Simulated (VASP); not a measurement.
Level of theory: PBE GGA, VASP's PBE PAW potentials (set 64) (plane waves; VASP). For the first row: Numerical set-up: 520 eV cut-off, 13×13×7 Γ-centred mesh, first-order Methfessel-Paxton smearing of 0.10 eV, potentials Mg.

```json
[
 {"system": "Mg (hcp)", "energy (eV/atom)": "-1.5013"},
 {"system": "Mg atom", "energy (eV/atom)": "-0.0009"}
]
```

The atom is in a large box without symmetry, in its closed-shell singlet ground state; no zero-point energy is added.

The cohesive energy of Mg is the free atom's energy less that of the solid per atom: -0.0009 − (-1.5013) = 1.500 eV/atom. Measured: 1.510 eV/atom at 0 K (as given by Kittel, Introduction to Solid State Physics (2005); 0 K, 1 atm; zero-point vibration energy not added).

The solid is Mg in the hcp structure.
